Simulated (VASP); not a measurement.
OSZICAR of a VASP run on Al35ScN36:

OSZICAR:
```
       N       E                     dE             d eps       ncg     rms          rms(c)
DAV:   1    -0.619629629956E+03   -0.61963E+03   -0.17984E+01  1126   0.999E+00    0.479E+01
DAV:   2    -0.619721222739E+03   -0.91593E-01   -0.44997E-01  1032   0.199E+00    0.331E+01
DAV:   3    -0.619703105933E+03    0.18117E-01   -0.55005E-02  1288   0.904E-01    0.221E+01
DAV:   4    -0.619695701024E+03    0.74049E-02   -0.50525E-03  1168   0.221E-01    0.131E+01
DAV:   5    -0.619693205631E+03    0.24954E-02   -0.21823E-03   904   0.119E-01    0.764E+00
DAV:   6    -0.619692393686E+03    0.81195E-03   -0.38617E-04  1152   0.621E-02    0.441E+00
DAV:   7    -0.619692102764E+03    0.29092E-03   -0.13629E-04   904   0.334E-02    0.255E+00
DAV:   8    -0.619692019367E+03    0.83397E-04   -0.57434E-05   888   0.211E-02    0.147E+00
DAV:   9    -0.619691992605E+03    0.26763E-04   -0.96892E-06   424   0.104E-02    0.858E-01
DAV:  10    -0.619691986426E+03    0.61790E-05   -0.66255E-06   424   0.101E-02
   1 F= -.61969199E+03 E0= -.61969199E+03  d E =-.382560E-27  mag=     1.0000
```

Question: Which electronic solver shows in the log?

Answer: It is blocked Davidson (ALGO = Normal, or the opening steps of other solvers). The INCAR had ALGO = Normal.

Question: How was spin treated?

Answer: Collinear spin (ISPIN = 2): the summary line carries one mag value, 1.00 μB in the cell.

Question: Can the final energy be trusted as converged?

Answer: Self-consistency was reached. It stopped with EDIFF = 1E-5, NELM = 50 (HSE06 screened hybrid, plane waves, VASP's PBE PAW potentials (set 64)).  The cell is charged, with a uniform compensating background. The supercell is sampled at Γ alone, which is coarse: total energies, pressure and levels can be off, energies of defects by several tenths of an eV.

The cell is a supercell with a defect, built from AlN (wurtzite): Sc_Al, charge -1. The extra electron spreads over the whole cell in a state like the host's conduction band edge, with almost no moment on Sc, so this is not a charge state bound to the defect. The cell's shape comes from a PBE relaxation. The total moment is imposed (NUPDOWN), so this need not be the lowest spin state.
